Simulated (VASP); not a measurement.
```xyz
12
Lattice="4.3678 0.0000 0.0000 0.0000 3.0885 0.0000 0.0000 0.0000 24.2240" Properties=species:S:1:pos:R:3 pbc="T T T"
Al     4.2060     0.0000    15.7782
Al     2.2035     1.5443    14.4770
Al     0.0239     0.0000    12.8684
Al     2.2078     1.5443    11.3556
Al     0.0196     0.0000     9.7470
Al     2.0221     1.5443     8.4458
N      1.1277     0.0000    14.4365
N      3.3384     1.5443    15.9545
N      1.1121     0.0000    11.3341
N      3.2960     1.5443    12.8899
N      1.1544     0.0000     8.2695
N      3.3117     1.5443     9.7875
```

The numbers are results of r2SCAN meta-GGA, VASP's PBE PAW potentials (set 64) (plane waves; VASP), not measurements. Numerical set-up: PREC = Normal, 450 eV cut-off, 5×7×1 Γ-centred mesh, Gaussian smearing of 0.050 eV, potentials Al N.

**Question.** Estimate the energy per atom (σ→0).

**Answer.** 
| Quantity | Value |
|---|---|
| energy per atom (σ→0) | -9.231 eV/atom |

The absolute energy has meaning only against runs of the same code, potentials and settings.

The cell is a thin slab with vacuum, built from AlN (zinc blende, a metastable form; wurtzite is the usual one): (110) face.
